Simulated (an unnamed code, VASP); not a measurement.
# GeS (puckered GeS, 1 layer): VASP beside the unnamed code

One calculation is typed for both programs; each brings its own data sets. How far apart do they land? The structure shown is the start of the unnamed-code relaxation below; VASP solves that cell, so the two are compared at the walk's first step.

Calculated with the unnamed code; plane waves, with VASP 6.6.1 beside it; PBE.

## 1. The structure

The cell holds 4 atoms: 2 Ge and 2 S. Its edges and angles: a = 4.470 Å, b = 3.670 Å, c = 19.440 Å, α = 90.0°, β = 90.0°, γ = 90.0°. Vacuum lies along c.

## 2. The unnamed code: relaxation, PBE

The unnamed code runs on its default PAW (the set named soft_2) files.

The two programs are compared at the cell with which this relaxation starts, whose forces are those of its first step.

File input.yaml:

```yaml
crystal:
  lattice:
    - [4.47, 0.0, 0.0]
    - [0.0, 3.67, 0.0]
    - [0.0, 0.0, 19.44]
  atoms:
    - { symbol: Ge, position: [0.06, 0.0, 0.4372427984] }
    - { symbol: S, position: [0.44, 0.5, 0.4423868313] }
    - { symbol: S, position: [0.94, 0.0, 0.5576131687] }
    - { symbol: Ge, position: [0.56, 0.5, 0.5627572016] }
kpoints:
  mp_grid: { grid: [8, 8, 1] }
hamiltonian:
  xc: pbe
scf:
  occupations: { method: fermi_dirac, width: 0.05 }
  convergence: { dr2_threshold: 1.0e-08 }
efield:
  axis: 3
  dipole_correction: true
  ramp_position: 0.97
  ramp_width: 0.04
relax:
  f_tol: 0.01
  cell: { fix: [c, alpha, beta] }
output:
  write_potential: true
  write_density: true
  volumetric_format: npy
```

Started as:

```
$ dft run input.yaml --threads 4 --pin off --max-ram 8192MiB --backend cpu --events-out ev --progress --plain --runs-dir out
```

Numbers of over 12 decimals in the logs are rounded to 6 here.

Log:

```text
Warning: relax.cell: scf.convergence.dr2_threshold = 1e-8 eV is looser than the 4e-10 eV advised for a relaxation that steers and ends on the stress (1e-10 eV for each atom of the cell: 4). What an SCF threshold leaves in a stress goes as its square root, and in the free energy as the threshold itself, and one threshold admits the most on a small cell: [figures from the program's tests cut] Set scf.convergence.dr2_threshold to 4e-10 eV or tighter. The threshold is an SCF's pass mark: one that does not reach it within its budget of iterations ends unconverged, or closes short of it on a stop that the run arms, and scf.convergence.dr2_threshold's page says what that costs each kind of run
Engine: dft, aarch64-unknown-linux-gnu
Pseudopotentials: kind: paw
Pseudopotential: Ge, paw, valence charge 14, recommended cutoff 420 eV (normal), Ge.paw
Pseudopotential: S, paw, valence charge 6, recommended cutoff 420 eV (normal), S.paw
Functional definition: PBE
  parameter kappa = 0.804
  parameter beta = 0.066725
  exchange = pbe_x(kappa = kappa, mu = beta*pi^2/3)
  correlation = pbe_c(beta = beta)
Crystal: 4 atoms, lattice volume = 318.911 Å³
Basis set: ecut = 420 eV, 6271 PW (Γ), exchange–correlation on 60×50×270 points (8 copies of the dense FFT grid, shifted against one another)
Bands: 24, of which v1, the nominal top of the filled ones, is band 20 counted from 1 (19 counted from 0)
Symmetry: 2 space group operations
k-points: 25 of 64 (time reversal used)
Non-local potential: Ge, projectors of the file, l = 0: 2, l = 1: 2, l = 2: 3, l = 3: 1
Non-local potential: S, projectors of the file, l = 0: 2, l = 1: 2, l = 2: 2
PAW form: soft (Blöchl's): semilocal exchange-correlation on the pseudo side does not see the compensation charge
PAW one-centre angular grid: Ge, 590 points (default); XC on 64 Gauss nodes
PAW one-centre angular grid: S, 110 points (default); XC on 64 Gauss nodes
Initial density: superposition of atomic densities (neutral atoms: chi_scale 0, normalization atom), corrected by the library's trained network
Initial wavefunctions: pseudopotential atomic-orbital guess
Functional: x = pbe(κ = 0.804, μ = 0.219515), c = pbe(β = 0.066725)
SCF iter   1: F=—  HF=-10395.019679 eV  |F-HF|=—  |Δ(HF+E_count)|=         —  Δρ=1.28e-3  dr2=8.48e-3  ethr=1.77e-3  p=-0.000 e·Å  D=-3.36e-5 V/Å  ΔV_dip=0.00 eV  dr2_dipole=2.81e-8  V_vac-E_F(+/−)=4.41/4.41 eV  ⟨swp⟩=6.8  Hψ=2909  notcnv=0
efield: sawtooth ramp at fractional position 0.9700 (set: `efield.ramp_position`, or a place that a band, a saddle search or an elastic batch's reference lends), width 0.0400; the density the first Hamiltonian is built on has a dipole p = -0.000 e·Å; the dipole correction subtracts the counter field D = -3.36e-5 V/Å, which shifts the + side's vacuum level by +0.00 eV against the − side's; the planar-averaged density in the ramp window peaks in size at 1.4e-5 e/Å³
preconditioner: auto → Resta (q_TF=auto, 1.930 Å⁻¹)  ε∞=2.2  [insulator: Δε(μ)=1.526 eV  Ē_g=8.571 eV  σ=0.050 eV  W_gap=1.00  n_scr=38 (ndim 8)  ℏωp=9.3 eV  f_vac=0.675  D(μ)=0.00/eV (n_scr^D=0)  ε∞_Penn≈2.2  vacuum switching on, ρ_ref=5.3e-3 e/Å³]
SCF iter   2: F=—  HF=-10395.018735 eV  |F-HF|=—  |Δ(HF+E_count)|=   9.44e-4  Δρ=5.58e-4  dr2=1.55e-3  ethr=2.12e-5  p=0.000 e·Å  D=1.31e-5 V/Å  ΔV_dip=-0.00 eV  dr2_dipole=5.50e-8  V_vac-E_F(+/−)=4.36/4.36 eV  ⟨swp⟩=2.9  Hψ=1306  notcnv=0
SCF iter   3: F=—  HF=-10395.019105 eV  |F-HF|=—  |Δ(HF+E_count)|=   3.70e-4  Δρ=1.92e-4  dr2=2.03e-4  ethr=3.87e-6  p=-0.000 e·Å  D=-9.83e-5 V/Å  ΔV_dip=0.00 eV  dr2_dipole=4.31e-7  V_vac-E_F(+/−)=4.30/4.30 eV  ⟨swp⟩=3.0  Hψ=1100  notcnv=0
SCF iter   4: F=—  HF=-10395.019113 eV  |F-HF|=—  |Δ(HF+E_count)|=   7.06e-6  Δρ=6.39e-5  dr2=2.89e-5  ethr=5.08e-7  p=0.000 e·Å  D=9.97e-5 V/Å  ΔV_dip=-0.00 eV  dr2_dipole=8.92e-7  V_vac-E_F(+/−)=4.28/4.28 eV  ⟨swp⟩=2.0  Hψ=1100  notcnv=0
SCF iter   5: F=—  HF=-10395.019147 eV  |F-HF|=—  |Δ(HF+E_count)|=   3.45e-5  Δρ=2.90e-5  dr2=1.09e-5  ethr=7.22e-8  p=-0.000 e·Å  D=-2.08e-4 V/Å  ΔV_dip=0.00 eV  dr2_dipole=2.50e-6  V_vac-E_F(+/−)=4.28/4.27 eV  ⟨swp⟩=3.0  Hψ=1088  notcnv=0
SCF iter   6: F=—  HF=-10395.019146 eV  |F-HF|=—  |Δ(HF+E_count)|=   6.46e-7  Δρ=1.82e-5  dr2=3.72e-6  ethr=2.72e-8  p=0.000 e·Å  D=9.96e-5 V/Å  ΔV_dip=-0.00 eV  dr2_dipole=8.52e-7  V_vac-E_F(+/−)=4.27/4.27 eV  ⟨swp⟩=2.0  Hψ=732  notcnv=0
SCF iter   7: F=—  HF=-10395.019101 eV  |F-HF|=—  |Δ(HF+E_count)|=   4.52e-5  Δρ=7.59e-6  dr2=3.71e-7  ethr=9.29e-9  p=0.000 e·Å  D=1.50e-5 V/Å  ΔV_dip=-0.00 eV  dr2_dipole=5.56e-8  V_vac-E_F(+/−)=4.27/4.27 eV  ⟨swp⟩=2.0  Hψ=681  notcnv=0
[...]
Basis set: ecut = 420 eV, 6263 PW (Γ), exchange–correlation on 64×50×270 points (8 copies of the dense FFT grid, shifted against one another)
Initial wavefunctions: pseudopotential atomic-orbital guess (no wavefunctions were taken with the density)
iter 1 solved again at ethr=1.77e-7 eV; its pass at ethr=3.10e-3 eV (dr2=7.09e-5 eV) is discarded
SCF iter   1: F=—  HF=-10395.026321 eV  |F-HF|=—  |Δ(HF+E_count)|=         —  Δρ=2.42e-4  dr2=4.49e-6  ethr=1.77e-7  p=0.000 e·Å  D=4.47e-6 V/Å  ΔV_dip=-0.00 eV  dr2_dipole=4.53e-11  V_vac-E_F(+/−)=4.23/4.23 eV  ⟨swp⟩=3.8  Hψ=4823  notcnv=0
efield: sawtooth ramp at fractional position 0.9700 (set: `efield.ramp_position`, or a place that a band, a saddle search or an elastic batch's reference lends), width 0.0400; the density the first Hamiltonian is built on has a dipole p = 0.000 e·Å; the dipole correction subtracts the counter field D = 4.47e-6 V/Å, which shifts the + side's vacuum level by -0.00 eV against the − side's; the planar-averaged density in the ramp window peaks in size at 1.6e-6 e/Å³
preconditioner: auto → Resta (q_TF=auto, 1.928 Å⁻¹)  ε∞=2.2  [insulator: Δε(μ)=1.785 eV  Ē_g=8.597 eV  σ=0.050 eV  W_gap=1.00  n_scr=38 (ndim 8)  ℏωp=9.3 eV  f_vac=0.675  D(μ)=0.00/eV (n_scr^D=0)  ε∞_Penn≈2.2  vacuum switching on, ρ_ref=5.4e-3 e/Å³]
SCF iter   2: F=—  HF=-10395.032975 eV  |F-HF|=—  |Δ(HF+E_count)|=   6.65e-3  Δρ=1.21e-4  dr2=1.02e-6  ethr=1.12e-8  p=0.000 e·Å  D=5.87e-6 V/Å  ΔV_dip=-0.00 eV  dr2_dipole=2.21e-11  V_vac-E_F(+/−)=4.23/4.23 eV  ⟨swp⟩=3.0  Hψ=944  notcnv=0
SCF iter   3: F=—  HF=-10395.036326 eV  |F-HF|=—  |Δ(HF+E_count)|=   3.35e-3  Δρ=1.47e-5  dr2=5.04e-8  ethr=2.55e-9  p=0.000 e·Å  D=3.17e-6 V/Å  ΔV_dip=-0.00 eV  dr2_dipole=6.58e-10  V_vac-E_F(+/−)=4.23/4.23 eV  ⟨swp⟩=3.0  Hψ=959  notcnv=0
SCF iter   4: F=—  HF=-10395.036452 eV  |F-HF|=—  |Δ(HF+E_count)|=   1.27e-4  Δρ=1.76e-6  dr2=1.63e-8  ethr=2.50e-11  p=0.000 e·Å  D=1.35e-5 V/Å  ΔV_dip=-0.00 eV  dr2_dipole=2.90e-9  V_vac-E_F(+/−)=4.23/4.23 eV  ⟨swp⟩=12.4  Hψ=4652  notcnv=0
SCF iter   5: F=-10395.036455 eV  HF=-10395.036455 eV  |F-HF|=2.55e-7  |Δ(HF+E_count)|=   2.59e-6  Δρ=6.98e-7  dr2=8.51e-9  ethr=2.50e-11  p=0.000 e·Å  D=3.79e-7 V/Å  ΔV_dip=-0.00 eV  dr2_dipole=2.18e-9  V_vac-E_F(+/−)=4.23/4.23 eV  ⟨swp⟩=9.7  Hψ=3909  notcnv=0
SCF 8 converged in 5 iterations: F = -10395.036455 eV  dr2 = 8.51e-9
relax step   8: F+E_penalty+E_count = -10395.03645521 eV  Δ(F+E_penalty+E_count) = -7.371e-5 eV  max|allowed force component| = 6.848e-3 eV/Å  Δτ_max = 0.0000 Å  P = +0.007 GPa  Ω = 320.995 Å³  fix = [c, alpha, beta]  reactions: c +0.008 GPa; beta -0.000 GPa/rad  stress off target by 9.08e-3 GPa on what of the cell is left free  SCF on the basis re-selected at this cell (its energy is not comparable with the rows above)  (5 SCF iters)
basis re-selected at this cell: Δ(F+E_penalty+E_count) = -7.371e-5 eV, ΔP = +0.000 GPa vs the last step (what re-selecting the basis moved, of the pressure what is left beyond the Pulay correction that the steps carried, after the strain that the cell walked since its last selection, with what the two solves' SCF thresholds leave and, on support functions, any second-order correction that the steps lacked; it is no measure of the basis error at this ecutwfc). The dense FFT grid was sized anew with the basis: this SCF ran on 32×25×135 points, the steps before it on 30×25×135, so part of this shift can come from that change (see relax.cell in the input reference). [rest of the remark cut]
WARN: The input density's exchange-correlation potential varies sharply where the density is thin. Do not read a vacuum level from v_tot or v_xc, or from such a field of the output density. On a cell that repeats whose density bears no net charge and no dipole along the vacuum's axis use v_es (v_loc + v_h of the components); under efield.dipole_correction with no amplitude use v_es + v_field, which holds any external [...]
SCF converged after 5 iterations
Free energy (F): -10395.036455 eV
Harris-Foulkes:  -10395.036455 eV  (|F-HF|=2.55e-7)
Internal energy: -10395.036455 eV  (E = F + TS)
E sigma→0 (E₀):  -10395.036455 eV
Fermi energy:    -1.065671 eV
Dipole field:    D = 0.000050 V/Å  (p = 0.000089 e·Å, saw-weighted, corrected)
Work function:   Φ+ = 4.2324 eV   Φ− = 4.2334 eV
Levels:          The Fermi level and band energies are counted from a zero that moves with the ramp; work functions are not
--- Per-component energies (eV) ---
  E_band       = -665.315105
  E_kinetic    = 430.414456
  E_local      = -22061.959361  (includes V_loc(G=0)·N_el)
  E_nonlocal   = 885.713153
  E_hartree    = 10499.627795
  E_xc         = -343.465450
  E_vxc        = -300.925354  (∫ρ·V_xc dr)
  E_paw        = -5230.613033  (= ΣΔE_a)
  E_vpaw       = -617.815051  (= ΣTr[D̂ρ^β])
  E_aug_tail   = 0.000646  (compensation charges beyond the density's cutoff)
  E_efield     = 0.000000  (sawtooth field / dipole correction)
  E_vefield    = -0.000389  (∫n·V_field dr)
  E_ewald      = 5425.245337
  E_smearing   = -0.000000  (= −TS)
  E_closure    = 0.000000  (closes the sum)
  Σ components = -10395.036455   (vs F -10395.036455, Δ=0.00e0)
--- Forces (eV/Å), atoms counted from 1 ---
  atom   1  Ge    -0.00677906    -0.00000000    -0.00569874
  atom   2  S      0.00663886     0.00000000    -0.00058737
  atom   3  S      0.00684718     0.00000000     0.00088620
  atom   4  Ge    -0.00670923    -0.00000000     0.00538450
  max |Σ_I F_I| component: 1.54e-5 eV/Å
--- Stress (GPa, compression-positive) ---
        0.009085      -0.000000       0.000157
       -0.000000       0.003019      -0.000000
        0.000157      -0.000000       0.007907
  P = ⅓ Tr σ = 0.0067 GPa (0.067 kbar)
--- Band table (eV; the first three rows and the last of 25) ---
  k-point 0: bands = [... 16 lower, -4.6470, -3.3518, -3.3473, -1.9589, -0.0692, 1.0219, 1.5755, 2.4943]
  k-point 1: bands = [... 16 lower, -4.8964, -3.7316, -3.1204, -2.0286, 0.0660, 1.3178, 1.6724, 2.2332]
  k-point 2: bands = [... 16 lower, -4.7446, -3.9759, -2.9468, -2.2801, 0.3012, 0.4574, 1.7544, 1.7745]
  k-point 24: bands = [... 16 lower, -5.4802, -5.4801, -2.9817, -2.9816, 1.5956, 1.5957, 2.5847, 2.5848]
--- Relaxed structure (7 steps of the walk, 7 accepted, 1 SCFs on fresh bases) ---
  F+E_penalty+E_count = -10395.03645521 eV   max|allowed force component| = 6.848e-3 eV/Å   (the final SCF, on the basis selected at the relaxed cell)
  cell:  # Å, volume = 320.9953 Å³
    - [4.543584, 0.0, 0]
    - [0.0, 3.634158, 0.0]
    - [0, 0.0, 19.44]
  atoms:
    - { symbol: Ge, position: [0.069610, 0.0, 0.433872] }
    - { symbol: S, position: [0.430400, 0.500000, 0.445723] }
    - { symbol: S, position: [0.930389, 0.0, 0.554275] }
    - { symbol: Ge, position: [0.569601, 0.500000, 0.566130] }
```

The job ended after 28 s (4 threads of Arm Neoverse V2, shared host; peak memory 0.63 GiB).

[end of part 1 of 2]

[Lines on the potential files, build, host, timing and source positions are cut from VASP's logs without a mark.]

[Logs are printed without paths, hosts, clocks, repeated set-up lines and the standing remarks that a program may print on its own settings, such as how far it seeks lower states.]

[Hosts, paths, dates, database ids (printed as entryN), source tags and the programs' standing remarks are cut or masked in the printed files.]

[VASP runs that did not converge can be left out without a line of their own.]
